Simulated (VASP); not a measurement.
A VASP calculation is set up with these files.

### KPOINTS
```
K-points
0
G
 6 6 6
0 0 0
```

### INCAR
```
SIGMA=0.01   # width (eV)
ENCUT=300
PREC=Accurate
NELM=100   # most electronic steps
GGA=PE   # PBE
LCHARG=F
ALGO=Normal
LASPH=T
SYSTEM=TlBr
LWAVE=F
LMAXMIX=4   # l cut-off of mixed one-centre charges
ISIF=2   # forces and stress, cell fixed
ISMEAR=0   # Gaussian
EDIFF=1E-6   # SCF stop (eV)
LREAL=F   # projection in real space or not
```

**POSCAR**
```
TlBr
7.999820
  0.5000000000   0.0000000000   0.0000000000
  0.0000000000   0.5000000000   0.0000000000
  0.0000000000   0.0000000000   0.5000000000
Tl Br
1 1
direct
  0.0049120000  -0.0111600000   0.0020790000
  0.4950880000   0.5111600000   0.4979210000
```

POTCAR, in this order: Tl_d Br (PBE.64 set). Program: vasp_std.

Q: Write an equivalent input for the unnamed code.

A: One equivalent input (not run):
Unnamed-code input:
```yaml
crystal:
  lattice:
    - [3.9999100, 0.0000000, 0.0000000]
    - [0.0000000, 3.9999100, 0.0000000]
    - [0.0000000, 0.0000000, 3.9999100]
  atoms:
    - { symbol: Tl, position: [0.0049120, -0.0111600, 0.0020790] }
    - { symbol: Br, position: [0.4950880, 0.5111600, 0.4979210] }
kpoints:
  mp_grid: { grid: [6, 6, 6] }
hamiltonian:
  xc: pbe
  pseudopotentials: { kind: paw }
scf:
  occupations: { method: gaussian, width: 0.01 }
  max_iter: 100
output: { forces: true, stress: true, eigenvalues: true }
```
The two are equivalent in intent, not identical: each code has its own PAW files, so the cut-off isn't converted (ENCUT is set for VASP's; basis.ecutwfc is left out, and the unnamed code then takes the one that its files recommend); the unnamed code stops its SCF on the density residual and VASP on the energy change (EDIFF).

The structure comes from a computed database's TlBr entry; how it stands against other phases isn't given here. The cell was not relaxed at this level, atoms are displaced from their ideal sites.
